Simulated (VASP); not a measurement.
All values below come from PBE GGA with D4 dispersion, VASP's PBE PAW potentials (set 64) (plane waves; VASP 6.6.1).

Input for VASP

INCAR:
```
EDIFF  =  1E-7   # SCF stop (eV)
LMAXMIX  =  4
ENCUT  =  520
SIGMA  =  0.05
LASPH  =  .TRUE.   # aspherical one-centre terms
PREC  =  Accurate
ALGO  =  Normal   # blocked Davidson
ICHARG  =  11
GGA  =  PE
LCHARG  =  .FALSE.
IVDW  =  13   # D4
NELM  =  100   # most electronic steps
LREAL  =  .FALSE.
LORBIT  =  11
ISMEAR  =  0   # Gaussian
LWAVE  =  .FALSE.
SYSTEM  =  Al3Sc
```

**POSCAR**
```
Al3Sc
1
    4.0569639315     0.0000000000     0.0000000000
    0.0000000000     4.0569639315     0.0000000000
    0.0000000000     0.0000000000     4.0569639315
Sc Al
1 3
Direct
  0.0000000000   0.0000000000   0.0000000000
  0.0000000000   0.5000000000   0.5000000000
  0.5000000000   0.0000000000   0.5000000000
  0.5000000000   0.5000000000   0.0000000000
```

KPOINTS:
```
k-points along high-symmetry lines
15
Line-mode
Reciprocal
  0.000000   0.000000   0.000000 ! GAMMA
  0.000000   0.500000   0.000000 ! X

  0.000000   0.500000   0.000000 ! X
  0.500000   0.500000   0.000000 ! M

  0.500000   0.500000   0.000000 ! M
  0.000000   0.000000   0.000000 ! GAMMA

  0.000000   0.000000   0.000000 ! GAMMA
  0.500000   0.500000   0.500000 ! R

  0.500000   0.500000   0.500000 ! R
  0.000000   0.500000   0.000000 ! X

  0.500000   0.500000   0.500000 ! R
  0.500000   0.500000   0.000000 ! M
```

POTCAR, in this order: Sc_sv Al (PBE.64 set). Program: vasp_std. Read from the step before: CHGCAR.

Output

**OUTCAR**
```
 ion  position               nearest neighbor table
   1  0.000  0.000  0.000-   2 2.87   3 2.87   4 2.87   2 2.87   3 2.87   2 2.87   4 2.87   2 2.87
                             3 2.87   4 2.87   3 2.87   4 2.87
   2  0.000  0.500  0.500-   1 2.87   3 2.87   4 2.87   1 2.87   4 2.87   1 2.87   3 2.87   1 2.87
                             3 2.87   4 2.87   4 2.87   3 2.87
   3  0.500  0.000  0.500-   1 2.87   2 2.87   4 2.87   1 2.87   4 2.87   2 2.87   4 2.87   4 2.87
                             1 2.87   2 2.87   1 2.87   2 2.87
   4  0.500  0.500  0.000-   1 2.87   2 2.87   3 2.87   2 2.87   3 2.87   1 2.87   3 2.87   3 2.87
                             1 2.87   2 2.87   2 2.87   1 2.87
  LATTYP: Found a simple cubic cell.
 ALAT       =     4.0569639315
 Subroutine PRICEL returns:
 Original cell was already a primitive cell.
 Subroutine GETGRP returns: Found 48 space group operations
The static configuration has the point symmetry O_h .
The dynamic configuration has the point symmetry O_h .
 Subroutine INISYM returns: Found 48 space group operations
   k-points           NKPTS =     90   k-points in BZ     NKDIM =     90   number of bands    NBANDS=     14
   number of dos      NEDOS =    301   number of ions     NIONS =      4
   total plane-waves  NPLWV =  27000
   dimension x,y,z NGX =    30 NGY =   30 NGZ =   30
   dimension x,y,z NGXF=    60 NGYF=   60 NGZF=   60
   ions per type =               1   3
   PREC   = accura    normal or accurate (medium, high low for compatibility)
   ISTART =      0    job   : 0-new  1-cont  2-samecut
   ICHARG =     11    charge: 1-file 2-atom 10-const
   ISPIN  =      1    spin polarized calculation?
   LNONCOLLINEAR =      F non collinear calculations
   LSORBIT =      F    spin-orbit coupling
   INIWAV =      1    electr: 0-lowe 1-rand  2-diag
   ENCUT  =  520.0 eV  38.22 Ry    6.18 a.u.   7.54  7.54  7.54*2*pi/ulx,y,z
   NELM   =    100;   NELMIN=  2; NELMDL= -5     # of ELM steps
   EDIFF  = 0.1E-06   stopping-criterion for ELM
   LREAL  =      F    real-space projection
   NLSPLINE    = F    spline interpolate recip. space projectors
   LMAXMIX     =    4 max onsite mixed and CHGCAR
   VOSKOWN=      0    Vosko Wilk Nusair interpolation
   EDIFFG = 0.1E-05   stopping-criterion for IOM
   NSW    =      0    number of steps for IOM
   NBLOCK =      1;   KBLOCK =      1    inner block; outer block
   IBRION =     -1    ionic relax: 0-MD 1-quasi-New 2-CG
   NFREE  =      0    steps in history (QN), initial steepest desc. (CG)
   ISIF   =      2    stress and relaxation
   ISYM   =      2    0-nonsym 1-usesym 2-fastsym
   TEIN   =    0.0    initial temperature
   TEBEG  =    0.0;   TEEND  =   0.0 temperature during run
   SMASS  =  -3.00    Nose mass-parameter (am)
   PSTRESS=    0.0 pullay stress
   NELECT =      20.0000    total number of electrons
   EFERMI =   0.00;   METHOD = LEGACY
   ISMEAR =     0;   SIGMA  =   0.05  broadening in eV -4-tet -1-fermi 0-gaus
   IALGO  =     38    algorithm
   LDIAG  =      T    sub-space diagonalisation (order eigenvalues)
   IMIX   =      4    mixing-type and parameters
     AMIX     =   0.40;   BMIX     =  1.00
     AMIX_MAG =   1.60;   BMIX_MAG =  1.00
     AMIN     =   0.10
   GGA     = PE    functional components
   VOSKOWN =     0    Vosko Wilk Nusair interpolation
   LHFCALC =     F    Hartree Fock is set to
   LHFONE  =     F    Hartree Fock one center treatment
   AEXX    =    0.0000 exact exchange contribution
   IVDW    =    13    specifies the selected vdW correction
   LEPSILON=     F    determine dielectric tensor
   LRPA    =     F    only Hartree local field effects (RPA)
  energy-cutoff  :      520.00
  volume of cell :       66.77
      direct lattice vectors                 reciprocal lattice vectors
     4.056963932  0.000000000  0.000000000     0.246489744  0.000000000  0.000000000
     0.000000000  4.056963932  0.000000000     0.000000000  0.246489744  0.000000000
     0.000000000  0.000000000  4.056963932     0.000000000  0.000000000  0.246489744
 k-point     1 :   0.0000 0.0000 0.0000  plane waves:    1791
 k-point     2 :   0.0000 0.0357 0.0000  plane waves:    1815
 k-point     3 :   0.0000 0.0714 0.0000  plane waves:    1815
 k-point     4 :   0.0000 0.1071 0.0000  plane waves:    1811
...
```

**OSZICAR**
```
       N       E                     dE             d eps       ncg     rms          rms(c)
DAV:   1     0.116927635807E+03    0.11693E+03   -0.85805E+03  2536   0.131E+03
DAV:   2    -0.113796907005E+02   -0.12831E+03   -0.12618E+03  2526   0.360E+02
DAV:   3    -0.193743965207E+02   -0.79947E+01   -0.77373E+01  3972   0.750E+01
DAV:   4    -0.195108494269E+02   -0.13645E+00   -0.13611E+00  3450   0.102E+01
DAV:   5    -0.195142751819E+02   -0.34258E-02   -0.34246E-02  3634   0.155E+00
DAV:   6    -0.195143541371E+02   -0.78955E-04   -0.78951E-04  3562   0.297E-01
DAV:   7    -0.195143562101E+02   -0.20730E-05   -0.20734E-05  3726   0.379E-02
DAV:   8    -0.195143562370E+02   -0.26974E-07   -0.25892E-07  2592   0.515E-03
   1 F= -.20917245E+02 E0= -.20916691E+02  d E =-.110725E-02
```

**OUTCAR**
```
 val. band max:        7.2883331338   @ k =   0.2857   0.5000   0.0000

 cond. band min:       7.3255902768   @ k =   0.3214   0.3214   0.0000



 k-point     1 :       0.0000    0.0000    0.0000
  band No.  band energies     occupation
      1     -41.4060      2.00000
      2     -20.1184      2.00000
      3     -20.1184      2.00000
      4     -20.1184      2.00000
      5      -2.6716      2.00000
      6       4.8341      2.00000
      7       4.8341      2.00000
      8       5.6524      2.00000
      9       5.6524      2.00000
     10       5.6524      2.00000
     11       8.7378      0.00000
     12       8.8037      0.00000
     13       8.8037      0.00000
     14       8.8037      0.00000

 k-point     2 :       0.0000    0.0357    0.0000
  band No.  band energies     occupation
      1     -41.4059      2.00000
      2     -20.1189      2.00000
      3     -20.1184      2.00000
      4     -20.1184      2.00000
      5      -2.6596      2.00000
      6       4.6836      2.00000
      7       4.8434      2.00000
      8       5.6537      2.00000
      9       5.6537      2.00000
     10       5.7676      2.00000
     11       8.7918      0.00000
     12       8.7961      0.00000
     13       8.7961      0.00000
     14       8.8076      0.00000

 k-point     3 :       0.0000    0.0714    0.0000
  band No.  band energies     occupation
      1     -41.4059      2.00000
      2     -20.1202      2.00000
      3     -20.1183      2.00000
      4     -20.1183      2.00000
      5      -2.6236      2.00000
      6       4.3592      2.00000
      7       4.8712      2.00000
      8       5.6576      2.00000
      9       5.6576      2.00000
     10       5.9918      2.00000
     11       8.7745      0.00000
     12       8.7745      0.00000
     13       8.8193      0.00000
     14       8.9468      0.00000

 k-point     4 :       0.0000    0.1071    0.0000
  band No.  band energies     occupation
      1     -41.4058      2.00000
...
```

The density is held fixed in this step, so its total energy and stress have no physical meaning.

The compound is Al3Sc in the L1_2 structure. It was relaxed first. It is a metal: the "val. band max" and "cond. band min" in the output are only the sampled levels just below and above the Fermi level of this run, not the edges of a gap. That Fermi level and the occupations come from filling the k-points on the lines alone; the metal's true Fermi level has to be taken from the self-consistent run on a full mesh.
